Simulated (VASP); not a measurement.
# K2Se (Fm-3m) in VASP: a series of runs

Aim: see how the results for K2Se move with the level of theory and the settings. Levels: r2SCAN, HSE06. Tasks: single point.

All numbers are computed with VASP 6.6.1; they aren't measurements. Logs are shortened: lines on timing, memory, paths and dates and some standing lists are left out, and cuts for length are marked.

**1. The crystal as given**

It takes space group Fm-3m (No. 225, cubic). Conventional cell: a = 7.681 Å, b = 7.681 Å, c = 7.681 Å, α = 90.00°, β = 90.00°, γ = 90.00°. Se (site symmetry m-3m) is surrounded by 8 K at 3.33 Å. K (site symmetry -43m) has 4 Se at 3.33 Å as nearest neighbours.

The cell was built by a generator and needn't be a form met in nature.

**2. Single point, r2SCAN**

Input file POSCAR:

```
K2Se
1.0
    0.0000000000      3.8404984706      3.8404984706
    3.8404984706      0.0000000000      3.8404984706
    3.8404984706      3.8404984706      0.0000000000
Se K
1 2
Direct
    0.0000000000      0.0000000000      0.0000000000
    0.2500000000      0.2500000000      0.2500000000
    0.7500000000      0.7500000000      0.7500000000
```

Input file INCAR.step1:

```
SYSTEM = K2Se
ALGO = Normal
EDIFF = 1E-4
ENCUT = 520
GGA = PE
ISMEAR = 0
LASPH = .TRUE.
LCHARG = .FALSE.
LREAL = .FALSE.
LWAVE = .TRUE.
NBANDS = 19
NELM = 100
PREC = Accurate
SIGMA = 0.01
```

Input file INCAR.step2:

```
SYSTEM = K2Se
ALGO = Normal
EDIFF = 1E-6
ENCUT = 520
ISIF = 2
ISMEAR = 0
ISTART = 1
LASPH = .TRUE.
LCHARG = .FALSE.
LMIXTAU = .TRUE.
LREAL = .FALSE.
LWAVE = .FALSE.
METAGGA = R2SCAN
NBANDS = 19
NELM = 100
PREC = Accurate
SIGMA = 0.01
```

Input file KPOINTS:

```
k-points
0
G
  4 4 4
  0 0 0
```

Potentials or basis: VASP PAW PBE potentials, release 64 (Se, K_sv).

The run is started by

```bash
$ cat potpaw_PBE.64/Se/POTCAR potpaw_PBE.64/K_sv/POTCAR > POTCAR
$ cp INCAR.step1 INCAR
$ mpirun -np 1 vasp_std > vasp.out
$ cp INCAR.step2 INCAR
$ mpirun -np 1 vasp_std > vasp.out
```

OUTCAR:

```text
SYSTEM = K2Se
   EDIFF = 1E-6
   ENCUT = 520
   ISIF = 2
   ISMEAR = 0
   ISTART = 1
   LASPH = .TRUE.
   LREAL = .FALSE.
   METAGGA = R2SCAN
   NELM = 100
   PREC = Accurate

 ion  position               nearest neighbor table
   1  0.000  0.000  0.000-
   2  0.250  0.250  0.250-
   3  0.750  0.750  0.750-

  LATTYP: Found a face centered cubic cell.
 ALAT       =     7.6809969412

  Lattice vectors:

 A1 = (   0.0000000000,   3.8404984706,   3.8404984706)
 A2 = (   3.8404984706,   0.0000000000,   3.8404984706)
 A3 = (   3.8404984706,   3.8404984706,   0.0000000000)

Analysis of symmetry for initial positions (statically):
=====================================================================
 Subroutine PRICEL returns:
 Original cell was already a primitive cell.

 Routine SETGRP: Setting up the symmetry group for a
 face centered cubic supercell.

 Subroutine GETGRP returns: Found 48 space group operations
 (whereof 48 operations were pure point group operations)
 out of a pool of 48 trial point group operations.

The static configuration has the point symmetry O_h .

Analysis of symmetry for dynamics (positions and initial velocities):
=====================================================================
 Subroutine PRICEL returns:
 Original cell was already a primitive cell.

 Routine SETGRP: Setting up the symmetry group for a
 face centered cubic supercell.

 Subroutine GETGRP returns: Found 48 space group operations
 (whereof 48 operations were pure point group operations)
 out of a pool of 48 trial point group operations.

The dynamic configuration has the point symmetry O_h .

 Subroutine INISYM returns: Found 48 space group operations
 (whereof 48 operations are pure point group operations),
 and found     1 'primitive' translations

----------------------------------------------------------------------------------------

                                     Primitive cell

  volume of cell :     113.2903

  direct lattice vectors                    reciprocal lattice vectors
     0.000000000  3.840498471  3.840498471    -0.130191433  0.130191433  0.130191433
     3.840498471  0.000000000  3.840498471     0.130191433 -0.130191433  0.130191433
     3.840498471  3.840498471  0.000000000     0.130191433  0.130191433 -0.130191433

  length of vectors
     5.431285023  5.431285023  5.431285023     0.225498177  0.225498177  0.225498177

  position of ions in fractional coordinates (direct lattice)
     0.000000000  0.000000000  0.000000000
     0.250000000  0.250000000  0.250000000
     0.750000000  0.750000000  0.750000000

  ion indices of the primitive-cell ions
   primitive index   ion index
                 1           1
                 2           2
                 3           3

----------------------------------------------------------------------------------------

 KPOINTS: k-points

Automatic generation of k-mesh.
 Grid dimensions read from file:
 generate k-points for:    4    4    4

 Generating k-lattice:

  Cartesian coordinates                     Fractional coordinates (reciprocal lattice)
    -0.032547858  0.032547858  0.032547858     0.250000000  0.000000000  0.000000000
     0.032547858 -0.032547858  0.032547858     0.000000000  0.250000000  0.000000000
     0.032547858  0.032547858 -0.032547858     0.000000000  0.000000000  0.250000000

  Length of vectors
     0.056374544  0.056374544  0.056374544

  Shift w.r.t. Gamma in fractional coordinates (k-lattice)
     0.000000000  0.000000000  0.000000000

 Subroutine IBZKPT returns following result:
 ===========================================

 Found      8 irreducible k-points:

 Following reciprocal coordinates:
            Coordinates               Weight
  0.000000  0.000000  0.000000      1.000000
  0.250000  0.000000  0.000000      8.000000
  0.500000  0.000000  0.000000      4.000000
  0.250000  0.250000  0.000000      6.000000
  0.500000  0.250000  0.000000     24.000000
 -0.250000  0.250000  0.000000     12.000000
  0.500000  0.500000  0.000000      3.000000
 -0.250000  0.500000  0.250000      6.000000
   k-points           NKPTS =      8   k-points in BZ     NKDIM =      8   number of bands    NBANDS=     19
   number of dos      NEDOS =    301   number of ions     NIONS =      3
   total plane-waves  NPLWV =  64000
   dimension x,y,z NGX =    40 NGY =   40 NGZ =   40
   dimension x,y,z NGXF=    80 NGYF=   80 NGZF=   80
   ions per type =               1   2
   NGX,Y,Z   is equivalent  to a cutoff of  12.24, 12.24, 12.24 a.u.
   NGXF,Y,Z  is equivalent  to a cutoff of  24.49, 24.49, 24.49 a.u.
 SYSTEM =  K2Se
   PREC   = accura    normal or accurate (medium, high low for compatibility)
   ISTART =      1    job   : 0-new  1-cont  2-samecut
   ICHARG =      0    charge: 1-file 2-atom 10-const
   ISPIN  =      1    spin polarized calculation?
   LNONCOLLINEAR =      F non collinear calculations
   LSORBIT =      F    spin-orbit coupling
   LASPH  =      T    aspherical Exc in radial PAW
   ENCUT  =  520.0 eV  38.22 Ry    6.18 a.u.  10.10 10.10 10.10*2*pi/ulx,y,z
   NELM   =    100;   NELMIN=  2; NELMDL=  0     # of ELM steps
   EDIFF  = 0.1E-05   stopping-criterion for ELM
   LREAL  =      F    real-space projection
   EDIFFG = 0.1E-04   stopping-criterion for IOM
   NSW    =      0    number of steps for IOM
   IBRION =     -1    ionic relax: 0-MD 1-quasi-New 2-CG
   NFREE  =      0    steps in history (QN), initial steepest desc. (CG)
   ISIF   =      2    stress and relaxation
   ISYM   =      2    0-nonsym 1-usesym 2-fastsym
   POTIM  = 0.5000    time-step for ionic-motion
   TEBEG  =    0.0;   TEEND  =   0.0 temperature during run
   PSTRESS=    0.0 pullay stress
   NELECT =      24.0000    total number of electrons
   NUPDOWN=      -1.0000    fix difference up-down
   EMIN   =  10.00;   EMAX   =-10.00  energy-range for DOS
   EFERMI =   0.00;   METHOD = LEGACY
   ISMEAR =     0;   SIGMA  =   0.01  broadening in eV -4-tet -1-fermi 0-gaus
   EFERMI_NEDOS =   21; number of points for ismear=-14 and -15
   IALGO  =     38    algorithm
   IMIX   =      4    mixing-type and parameters
     AMIX     =   0.40;   BMIX     =  1.00
     AMIX_MAG =   1.60;   BMIX_MAG =  1.00
  volume/ion in A,a.u.               =      37.76       254.84
  Fermi-wavevector in a.u.,A,eV,Ry     =   0.975920  1.844222 12.958465  0.952420
  Thomas-Fermi vector in A             =   2.106498
   LORBIT       =      0    0 simple, 1 ext, 2 COOP (PROOUT), +10 PAW based schemes
   METAGGA = R2SCAN    functional components
   LHFCALC =     F    Hartree Fock is set to
   AEXX    =    0.0000 exact exchange contribution
   IVDW    =     0    specifies the selected vdW correction
   LEPSILON=     F    determine dielectric tensor
   LRPA    =     F    only Hartree local field effects (RPA)
 non-spin polarized calculation
 Gauss-broadening in eV      SIGMA  =   0.01
  energy-cutoff  :      520.00
  volume of cell :      113.29
 maximum number of plane-waves:      3071
   NGX = 21   NGY = 21   NGZ = 21

 number of electron      23.9999999 magnetization

 Free energy of the ion-electron system (eV)
  ---------------------------------------------------
  ext. energy  EPLUGINS =         0.00000000
  ---------------------------------------------------
  free energy    TOTEN  =       -30.22838947 eV

  energy without entropy =      -30.22838947  energy(sigma->0) =      -30.22838947

 E-fermi :  -0.8161     XC(G=0):  -7.4796

 val. band max:       -0.9108669773   @ k =   0.5000   0.5000   0.0000
 cond. band min:       1.6353016697   @ k =   0.0000   0.0000   0.0000
 fundamental gap:      2.5461686471
 Fermi energy:        -0.8160819440

 k-point     1 :       0.0000    0.0000    0.0000
  band No.  band energies     occupation
      1     -31.5002      2.00000
      2     -31.4480      2.00000
      3     -14.2989      2.00000
      4     -14.2989      2.00000
      5     -14.2989      2.00000
      6     -14.1278      2.00000
[... 11 lines left out ...]
     18       6.9382      0.00000
     19       7.4927      0.00000

 k-point     2 :       0.2500    0.0000    0.0000
  band No.  band energies     occupation
      1     -31.4923      2.00000
      2     -31.4553      2.00000
      3     -14.2927      2.00000
      4     -14.2766      2.00000
      5     -14.2766      2.00000
      6     -14.1898      2.00000
[... 11 lines left out ...]
     18       7.1062      0.00000
     19       7.1062      0.00000

 k-point     3 :       0.5000    0.0000    0.0000
  band No.  band energies     occupation
      1     -31.4735      2.00000
      2     -31.4735      2.00000
      3     -14.3033      2.00000
      4     -14.2311      2.00000
      5     -14.2231      2.00000
      6     -14.2231      2.00000
[... 11 lines left out ...]
     18       7.0218      0.00000
     19       7.1247      0.00000

 k-point     4 :       0.2500    0.2500    0.0000
  band No.  band energies     occupation
      1     -31.4911      2.00000
      2     -31.4563      2.00000
      3     -14.3215      2.00000
      4     -14.3215      2.00000
      5     -14.3006      2.00000
      6     -14.1902      2.00000
[... 11 lines left out ...]
     18       6.8620      0.00000
     19       7.1114      0.00000

 k-point     5 :       0.5000    0.2500    0.0000
  band No.  band energies     occupation
      1     -31.4795      2.00000
      2     -31.4672      2.00000
      3     -14.4008      2.00000
      4     -14.3144      2.00000
      5     -14.3064      2.00000
      6     -14.1432      2.00000
[... 11 lines left out ...]
     18       6.6109      0.00000
     19       7.4818      0.00000

 k-point     6 :      -0.2500    0.2500    0.0000
  band No.  band energies     occupation
      1     -31.4822      2.00000
      2     -31.4648      2.00000
      3     -14.3751      2.00000
      4     -14.2754      2.00000
      5     -14.2365      2.00000
      6     -14.2139      2.00000
[... 11 lines left out ...]
     18       6.5403      0.00000
     19       7.4519      0.00000

 k-point     7 :       0.5000    0.5000    0.0000
  band No.  band energies     occupation
      1     -31.4819      2.00000
      2     -31.4646      2.00000
      3     -14.4602      2.00000
      4     -14.3437      2.00000
      5     -14.3437      2.00000
      6     -14.1009      2.00000
[... 11 lines left out ...]
     18       6.8406      0.00000
     19       7.0223      0.00000

 k-point     8 :      -0.2500    0.5000    0.2500
  band No.  band energies     occupation
      1     -31.4732      2.00000
      2     -31.4732      2.00000
      3     -14.4431      2.00000
      4     -14.3618      2.00000
      5     -14.2242      2.00000
      6     -14.2242      2.00000
[... 11 lines left out ...]
     18       6.6687      0.00000
     19       7.1162      0.00000

------------------------ aborting loop because EDIFF is reached ----------------------------------------

  FORCE on cell =-STRESS in cart. coord.  units (eV):
  Direction    XX          YY          ZZ          XY          YZ          ZX
  --------------------------------------------------------------------------------------
  -------------------------------------------------------------------------------------
  Total        0.0114465      0.0114465      0.0114465     -0.0000000     -0.0000000      0.0000000
  in kB        0.1618796      0.1618796      0.1618796     -0.0000000     -0.0000000      0.0000000
  external PRESSURE =       0.1618796 kB  Pullay stress =       0.0000000 kB

 VOLUME and BASIS-vectors are now :
 -----------------------------------------------------------------------------
  energy-cutoff  :      520.00
  volume of cell :      113.29
      direct lattice vectors                 reciprocal lattice vectors
     0.000000000  3.840498471  3.840498471    -0.130191433  0.130191433  0.130191433
     3.840498471  0.000000000  3.840498471     0.130191433 -0.130191433  0.130191433
     3.840498471  3.840498471  0.000000000     0.130191433  0.130191433 -0.130191433

 POSITION                                       TOTAL-FORCE (eV/Angst)
 -----------------------------------------------------------------------------------
      0.00000      0.00000      0.00000         0.000000      0.000000     -0.000000
      1.92025      1.92025      1.92025         0.000000      0.000000      0.000000
      5.76075      5.76075      5.76075        -0.000000     -0.000000     -0.000000
 -----------------------------------------------------------------------------------
    total drift:                               -0.000000     -0.000000      0.000000

  FREE ENERGIE OF THE ION-ELECTRON SYSTEM (eV)
  ---------------------------------------------------
  free  energy   TOTEN  =       -30.2283894708 eV

  energy  without entropy=      -30.2283894708  energy(sigma->0) =      -30.22838947
```

It took 62 s on 1 thread of Intel Xeon Platinum 8488C (Sapphire Rapids), shared host; peak memory 0.25 GiB.

What came out:

| Quantity | Value |
| --- | --- |
| Free energy | -30.2284 eV |
| Pressure | 0.0 GPa |
| Band gap on the k mesh | 2.55 eV, indirect (least direct gap 2.68 eV) |

Caveat: the PAW data sets were made with another functional, which shifts forces and pressure a little. r2SCAN opens gaps a little over a GGA but as a rule still falls short of measured ones.

**3. Single point, HSE06**

POSCAR is that of step 2.

Input file INCAR.step1:

```
SYSTEM = K2Se
PREC = Accurate
ENCUT = 520
EDIFF = 1E-5
ISMEAR = 0
SIGMA = 0.01
LREAL = .FALSE.
LASPH = .TRUE.
NELM = 100
ALGO = Normal
ISIF = 2
LWAVE = .TRUE.
NBANDS = 19
GGA = PE
```

Input file INCAR.step2:

```
SYSTEM = K2Se
PREC = Accurate
ENCUT = 520
EDIFF = 1E-6
ISMEAR = 0
SIGMA = 0.01
LREAL = .FALSE.
LASPH = .TRUE.
NELM = 100
ALGO = Normal
ISIF = 2
LWAVE = .FALSE.
LCHARG = .TRUE.
GGA = PE
LHFCALC = .TRUE.
HFSCREEN = 0.2079
PRECFOCK = Normal
LELF = .TRUE.
LVHAR = .TRUE.
NBANDS = 19
ISTART = 1
```

Input file KPOINTS:

```
regular mesh
0
G
  4 4 4
  0 0 0
```

Potentials or basis: VASP PAW PBE potentials, release 64 (Se, K_sv).

The run is started by

```bash
$ cat potpaw_PBE.64/Se/POTCAR potpaw_PBE.64/K_sv/POTCAR > POTCAR
$ cp INCAR.step1 INCAR
$ mpirun -np 1 vasp_std > vasp.out
$ cp INCAR.step2 INCAR
$ mpirun -np 1 vasp_std > vasp.out
```

Run time: 23 min. Hardware: 1 thread of Intel Xeon Platinum 8488C (Sapphire Rapids), shared host; peak memory 0.36 GiB.

Results (log left out):

```
Free energy            : -10.2582 eV
Pressure               : 0.2 GPa
Band gap on the k mesh : 3.01 eV, indirect (least direct gap 3.12 eV)
```

Levels at points of the mesh, in eV from the valence-band top:
```tsv
k point	band 10	band 11	band 12	band 13	band 14	band 15
(0.00, 0.00, 0.00)	-0.11	-0.11	-0.11	3.01	6.47	6.47
(0.50, 0.00, 0.00)	-0.68	-0.02	-0.02	5.48	5.62	6.58
(0.50, 0.50, 0.00)	-0.77	0.00	0.00	4.22	6.01	7.66
```

Caveat: the PAW data sets were made with another functional, which shifts forces and pressure a little. A k mesh can miss the band edges.
